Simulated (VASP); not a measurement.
# LaBi (F-43m) in VASP: settings compared

Aim: see how the results for LaBi move with the level of theory and the settings. Levels: LDA, PBEsol, PBE. Tasks: relaxation of cell and atoms.

Everything below comes from runs of VASP 6.6.1. Logs are shortened: lines on timing, memory, paths and dates and some standing lists are left out, and cuts for length are marked.

## Step 1: The cell of the first run

The structure is cubic, space group F-43m (No. 216). Conventional cell: a = 7.408 Å, b = 7.408 Å, c = 7.408 Å, α = 90.00°, β = 90.00°, γ = 90.00°. Within 4.2 Å of La (site symmetry -43m) lie 4 Bi at 3.21 Å. Within 4.2 Å of Bi (site symmetry -43m) lie 4 La at 3.21 Å.

## Step 2: Relaxation of cell and atoms, LDA

INCAR reads:

```
PREC = Accurate
ENCUT = 500
EDIFF = 1E-7
ISMEAR = -1
SIGMA = 0.02
LREAL = False
LASPH = True
NELM = 200
ALGO = Normal
ISIF = 3
LWAVE = False
LCHARG = False
GGA = CA
IBRION = 2
NSW = 80
EDIFFG = -0.005
GGA_COMPAT = False
NELMIN = 4
LMAXMIX = 6
```

KPOINTS reads:

```
Automatic mesh
0
Gamma
  6 6 6
```

POSCAR reads:

```
LaBi
1.0
    0.0000000000      3.7040056610      3.7040056610
    3.7040056610      0.0000000000      3.7040056610
    3.7040056610      3.7040056610      0.0000000000
La Bi
1 1
Direct
    0.0000000000      0.0000000000      0.0000000000
    0.2500000000      0.2500000000      0.2500000000
```

Potentials or basis: VASP PAW LDA potentials, release 64 (La, Bi_d).

The run is started by

```bash
$ cat potpaw_LDA.64/La/POTCAR potpaw_LDA.64/Bi_d/POTCAR > POTCAR
$ mpirun -np 1 vasp_std > vasp.out
```

OUTCAR:

```text
PREC = Accurate
   ENCUT = 500
   EDIFF = 1E-7
   ISMEAR = -1
   LREAL = False
   LASPH = True
   NELM = 200
   ISIF = 3
   GGA = CA
   IBRION = 2
   NSW = 80
   EDIFFG = -0.005
   NELMIN = 4

 ion  position               nearest neighbor table
   1  0.000  0.000  0.000-   2 3.21   2 3.21   2 3.21   2 3.21
   2  0.250  0.250  0.250-   1 3.21   1 3.21   1 3.21   1 3.21

  LATTYP: Found a face centered cubic cell.
 ALAT       =     7.4080113220

  Lattice vectors:

 A1 = (   0.0000000000,   3.7040056610,   3.7040056610)
 A2 = (   3.7040056610,   0.0000000000,   3.7040056610)
 A3 = (   3.7040056610,   3.7040056610,   0.0000000000)

Analysis of symmetry for initial positions (statically):
=====================================================================
 Subroutine PRICEL returns:
 Original cell was already a primitive cell.

 Routine SETGRP: Setting up the symmetry group for a
 face centered cubic supercell.

 Subroutine GETGRP returns: Found 24 space group operations
 (whereof 24 operations were pure point group operations)
 out of a pool of 48 trial point group operations.

The static configuration has the point symmetry T_d .

Analysis of symmetry for dynamics (positions and initial velocities):
=====================================================================
 Subroutine PRICEL returns:
 Original cell was already a primitive cell.

 Routine SETGRP: Setting up the symmetry group for a
 face centered cubic supercell.

 Subroutine GETGRP returns: Found 24 space group operations
 (whereof 24 operations were pure point group operations)
 out of a pool of 48 trial point group operations.

The dynamic configuration has the point symmetry T_d .

 Subroutine INISYM returns: Found 24 space group operations
 (whereof 24 operations are pure point group operations),
 and found     1 'primitive' translations

----------------------------------------------------------------------------------------

                                     Primitive cell

  volume of cell :     101.6354

  direct lattice vectors                    reciprocal lattice vectors
     0.000000000  3.704005661  3.704005661    -0.134988995  0.134988995  0.134988995
     3.704005661  0.000000000  3.704005661     0.134988995 -0.134988995  0.134988995
     3.704005661  3.704005661  0.000000000     0.134988995  0.134988995 -0.134988995

  length of vectors
     5.238255041  5.238255041  5.238255041     0.233807797  0.233807797  0.233807797

  position of ions in fractional coordinates (direct lattice)
     0.000000000  0.000000000  0.000000000
     0.250000000  0.250000000  0.250000000

  ion indices of the primitive-cell ions
   primitive index   ion index
                 1           1
                 2           2

----------------------------------------------------------------------------------------

 KPOINTS: Automatic mesh

Automatic generation of k-mesh.
 Grid dimensions read from file:
 generate k-points for:    6    6    6

 Generating k-lattice:

  Cartesian coordinates                     Fractional coordinates (reciprocal lattice)
    -0.022498166  0.022498166  0.022498166     0.166666667  0.000000000  0.000000000
     0.022498166 -0.022498166  0.022498166     0.000000000  0.166666667  0.000000000
     0.022498166  0.022498166 -0.022498166     0.000000000  0.000000000  0.166666667

  Length of vectors
     0.038967966  0.038967966  0.038967966

  Shift w.r.t. Gamma in fractional coordinates (k-lattice)
     0.000000000  0.000000000  0.000000000

 Subroutine IBZKPT returns following result:
 ===========================================

 Found     16 irreducible k-points:

 Following reciprocal coordinates:
            Coordinates               Weight
  0.000000  0.000000  0.000000      1.000000
  0.166667  0.000000  0.000000      8.000000
  0.333333  0.000000  0.000000      8.000000
  0.500000  0.000000  0.000000      4.000000
  0.166667  0.166667  0.000000      6.000000
  0.333333  0.166667  0.000000     24.000000
[... 8 lines left out ...]
 -0.333333  0.333333  0.166667     24.000000
 -0.333333  0.500000  0.166667     12.000000
   k-points           NKPTS =     16   k-points in BZ     NKDIM =     16   number of bands    NBANDS=     17
   number of dos      NEDOS =    301   number of ions     NIONS =      2
   total plane-waves  NPLWV =  64000
   dimension x,y,z NGX =    40 NGY =   40 NGZ =   40
   dimension x,y,z NGXF=    80 NGYF=   80 NGZF=   80
   ions per type =               1   1
   NGX,Y,Z   is equivalent  to a cutoff of  12.69, 12.69, 12.69 a.u.
   NGXF,Y,Z  is equivalent  to a cutoff of  25.39, 25.39, 25.39 a.u.
 SYSTEM =  unknown system
   PREC   = accura    normal or accurate (medium, high low for compatibility)
   ISTART =      0    job   : 0-new  1-cont  2-samecut
   ICHARG =      2    charge: 1-file 2-atom 10-const
   ISPIN  =      1    spin polarized calculation?
   LNONCOLLINEAR =      F non collinear calculations
   LSORBIT =      F    spin-orbit coupling
   LASPH  =      T    aspherical Exc in radial PAW
   ENCUT  =  500.0 eV  36.75 Ry    6.06 a.u.   9.55  9.55  9.55*2*pi/ulx,y,z
   NELM   =    200;   NELMIN=  4; NELMDL= -5     # of ELM steps
   EDIFF  = 0.1E-06   stopping-criterion for ELM
   LREAL  =      F    real-space projection
   EDIFFG = -.5E-02   stopping-criterion for IOM
   NSW    =     80    number of steps for IOM
   IBRION =      2    ionic relax: 0-MD 1-quasi-New 2-CG
   NFREE  =      1    steps in history (QN), initial steepest desc. (CG)
   ISIF   =      3    stress and relaxation
   ISYM   =      2    0-nonsym 1-usesym 2-fastsym
   POTIM  = 0.5000    time-step for ionic-motion
   TEBEG  =    0.0;   TEEND  =   0.0 temperature during run
   PSTRESS=    0.0 pullay stress
   NELECT =      26.0000    total number of electrons
   NUPDOWN=      -1.0000    fix difference up-down
   EMIN   =  10.00;   EMAX   =-10.00  energy-range for DOS
   EFERMI =   0.00;   METHOD = LEGACY
   ISMEAR =    -1;   SIGMA  =   0.02  broadening in eV -4-tet -1-fermi 0-gaus
   EFERMI_NEDOS =   21; number of points for ismear=-14 and -15
   IALGO  =     38    algorithm
   IMIX   =      4    mixing-type and parameters
     AMIX     =   0.40;   BMIX     =  1.00
     AMIX_MAG =   1.60;   BMIX_MAG =  1.00
  volume/ion in A,a.u.               =      50.82       342.93
  Fermi-wavevector in a.u.,A,eV,Ry     =   1.039244  1.963887 14.694682  1.080029
  Thomas-Fermi vector in A             =   2.173766
   LORBIT       =      0    0 simple, 1 ext, 2 COOP (PROOUT), +10 PAW based schemes
   GGA     = CA    functional components
   LHFCALC =     F    Hartree Fock is set to
   AEXX    =    0.0000 exact exchange contribution
   IVDW    =     0    specifies the selected vdW correction
   LEPSILON=     F    determine dielectric tensor
   LRPA    =     F    only Hartree local field effects (RPA)
 conjugate gradient relaxation of ions
 non-spin polarized calculation
  energy-cutoff  :      500.00
  volume of cell :      101.64
 maximum number of plane-waves:      2637
 NGX is ok and might be reduce to    40
   NGX = 19   NGY = 19   NGZ = 19

--------------------------------------- Ionic step        1  -------------------------------------------

 number of electron      26.0000006 magnetization

 Free energy of the ion-electron system (eV)
  ---------------------------------------------------
  ext. energy  EPLUGINS =         0.00000000
  ---------------------------------------------------
  free energy    TOTEN  =       -10.92685039 eV

  energy without entropy =      -10.92685039  energy(sigma->0) =      -10.92685039

 E-fermi :   3.5490     XC(G=0):  -8.0735

 val. band max:        3.1210805050   @ k =  -0.3333   0.5000   0.1667
 cond. band min:       4.2602559913   @ k =   0.0000   0.0000   0.0000
 fundamental gap:      1.1391754863
 Fermi energy:         3.5489524667

 k-point     1 :       0.0000    0.0000    0.0000
  band No.  band energies     occupation
      1     -29.4968      2.00000
      2     -17.8381      2.00000
      3     -17.8381      2.00000
      4     -17.8381      2.00000
      5     -17.7917      2.00000
      6     -17.7917      2.00000
[... 9 lines left out ...]
     16       4.9389      0.00000
     17       4.9499      0.00000

 k-point     2 :       0.1667    0.0000    0.0000
  band No.  band energies     occupation
      1     -29.4962      2.00000
      2     -17.8368      2.00000
      3     -17.8368      2.00000
      4     -17.8324      2.00000
      5     -17.7917      2.00000
      6     -17.7917      2.00000
[... 9 lines left out ...]
     16       4.9286      0.00000
     17       4.9423      0.00000

 k-point     3 :       0.3333    0.0000    0.0000
  band No.  band energies     occupation
      1     -29.4949      2.00000
      2     -17.8342      2.00000
      3     -17.8342      2.00000
      4     -17.8208      2.00000
      5     -17.7917      2.00000
      6     -17.7917      2.00000
[... 310 lines left out ...]
  FORCE on cell =-STRESS in cart. coord.  units (eV):
  Direction    XX          YY          ZZ          XY          YZ          ZX
  --------------------------------------------------------------------------------------
  -------------------------------------------------------------------------------------
  Total        0.5989294      0.5989294      0.5989294      0.0000000      0.0000000      0.0000000
  in kB       10.4496382     10.4496382     10.4496382      0.0000000      0.0000000      0.0000000
  external PRESSURE =      10.4496382 kB  Pullay stress =       0.0000000 kB

 VOLUME and BASIS-vectors are now :
 -----------------------------------------------------------------------------
  energy-cutoff  :      500.00
  volume of cell :       91.83
      direct lattice vectors                 reciprocal lattice vectors
     0.000000000  3.580840691  3.580840691    -0.139632015  0.139632015  0.139632015
     3.580840691 -0.000000000  3.580840691     0.139632015 -0.139632015  0.139632015
     3.580840691  3.580840691 -0.000000000     0.139632015  0.139632015 -0.139632015

 POSITION                                       TOTAL-FORCE (eV/Angst)
 -----------------------------------------------------------------------------------
      3.58084      3.58084      7.16168         0.000000     -0.000000     -0.000000
      1.79042      1.79042      1.79042        -0.000000      0.000000      0.000000
 -----------------------------------------------------------------------------------
    total drift:                                0.000000      0.000000      0.000000

  FREE ENERGIE OF THE ION-ELECTRON SYSTEM (eV)
  ---------------------------------------------------
  free  energy   TOTEN  =       -10.9703228043 eV

  energy  without entropy=      -10.9703228043  energy(sigma->0) =      -10.97032280

--------------------------------------- Ionic step        3  -------------------------------------------

 number of electron      25.9999995 magnetization

 Free energy of the ion-electron system (eV)
  ---------------------------------------------------
  ext. energy  EPLUGINS =         0.00000000
  ---------------------------------------------------
  free energy    TOTEN  =       -10.97870353 eV

  energy without entropy =      -10.97870353  energy(sigma->0) =      -10.97870353

 E-fermi :   4.1234     XC(G=0):  -8.3565

 val. band max:        3.6874744943   @ k =  -0.3333   0.5000   0.1667
 cond. band min:       4.8157513394   @ k =  -0.3333   0.5000   0.1667
 fundamental gap:      1.1282768451
 Fermi energy:         4.1234318160

 k-point     1 :       0.0000    0.0000    0.0000
  band No.  band energies     occupation
      1     -28.7805      2.00000
      2     -17.3717      2.00000
      3     -17.3717      2.00000
      4     -17.3717      2.00000
      5     -17.3108      2.00000
      6     -17.3108      2.00000
[... 9 lines left out ...]
     16       5.6605      0.00000
     17       5.6605      0.00000

 k-point     2 :       0.1667    0.0000    0.0000
  band No.  band energies     occupation
      1     -28.7795      2.00000
      2     -17.3698      2.00000
      3     -17.3698      2.00000
      4     -17.3635      2.00000
      5     -17.3108      2.00000
      6     -17.3108      2.00000
[... 9 lines left out ...]
     16       5.6353      0.00000
     17       5.6507      0.00000

 k-point     3 :       0.3333    0.0000    0.0000
  band No.  band energies     occupation
      1     -28.7775      2.00000
      2     -17.3661      2.00000
      3     -17.3661      2.00000
      4     -17.3467      2.00000
      5     -17.3108      2.00000
      6     -17.3108      2.00000
[... 274 lines left out ...]
  FORCE on cell =-STRESS in cart. coord.  units (eV):
  Direction    XX          YY          ZZ          XY          YZ          ZX
  --------------------------------------------------------------------------------------
  -------------------------------------------------------------------------------------
  Total        0.0010445      0.0010445      0.0010445      0.0000000     -0.0000000     -0.0000000
  in kB        0.0177153      0.0177153      0.0177153      0.0000000     -0.0000000     -0.0000000
  external PRESSURE =       0.0177153 kB  Pullay stress =       0.0000000 kB

 VOLUME and BASIS-vectors are now :
 -----------------------------------------------------------------------------
  energy-cutoff  :      500.00
  volume of cell :       94.46
      direct lattice vectors                 reciprocal lattice vectors
     0.000000000  3.614717583  3.614717583    -0.138323393  0.138323393  0.138323393
     3.614717583 -0.000000000  3.614717583     0.138323393 -0.138323393  0.138323393
     3.614717583  3.614717583 -0.000000000     0.138323393  0.138323393 -0.138323393

 POSITION                                       TOTAL-FORCE (eV/Angst)
 -----------------------------------------------------------------------------------
      0.00000      0.00000     -0.00000         0.000000      0.000000      0.000000
      1.80736      1.80736      1.80736        -0.000000     -0.000000     -0.000000
 -----------------------------------------------------------------------------------
    total drift:                                0.000000      0.000000      0.000000

  FREE ENERGIE OF THE ION-ELECTRON SYSTEM (eV)
  ---------------------------------------------------
  free  energy   TOTEN  =       -10.9787035321 eV

  energy  without entropy=      -10.9787035321  energy(sigma->0) =      -10.97870353

 reached required accuracy - stopping structural energy minimisation
```

Wall time 2.7 min (1 thread of Intel Xeon 8481C, shared host); peak memory 0.22 GiB.

What came out:

```yaml
Free_energy: -10.9787 eV
Relaxed_volume: 47.23 Å³/atom
Relaxed_cell: a = 5.112 Å, b = 5.112 Å, c = 5.112 Å, α = 60.00°, β = 60.00°, γ = 60.00°
Space_group_after_relaxing_to_0.1_Å: F-43m (No. 216)
Energy_gained_by_relaxing: 25.9 meV/atom
Ionic_steps: 3
Pressure_after_relaxing: 0.0 GPa
Band_gap_on_the_k_mesh: 1.13 eV
```

Step by step:
```
step  energy change (eV)  largest force (eV/Å)  pressure (GPa)  volume (Å³)
   1              0.0000                0.0000           -2.17       101.64
   2             -0.0435                0.0000            1.04        91.83
   3             -0.0519                0.0000            0.00        94.46
```

Final structure:
```
La Bi
1.0
     0.00000    3.61472    3.61472
     3.61472    0.00000    3.61472
     3.61472    3.61472    0.00000
La Bi
1 1
Direct
  0.00000 0.00000 0.00000
  0.25000 0.25000 0.25000
```

Levels at points of the mesh, in eV from the valence-band top:
```csv
k point,band 9,band 10,band 11,band 12,band 13,band 14,band 15,band 16,band 17
"(0.00, 0.00, 0.00)",-16.14,-9.59,-1.02,-1.02,-1.02,1.17,1.97,1.97,1.97
"(0.50, 0.00, 0.00)",-16.17,-9.18,-1.38,-0.69,-0.69,1.79,1.91,1.91,1.91
"(0.50, 0.50, 0.00)",-16.21,-9.04,-1.89,-0.02,-0.02,1.17,1.91,1.95,1.99
```

Caveat: the structure was generated, so it needn't be the stable form of LaBi; spin-orbit coupling is left out, which moves the levels of the heavy elements.

(Continued in part 2 of 2.)
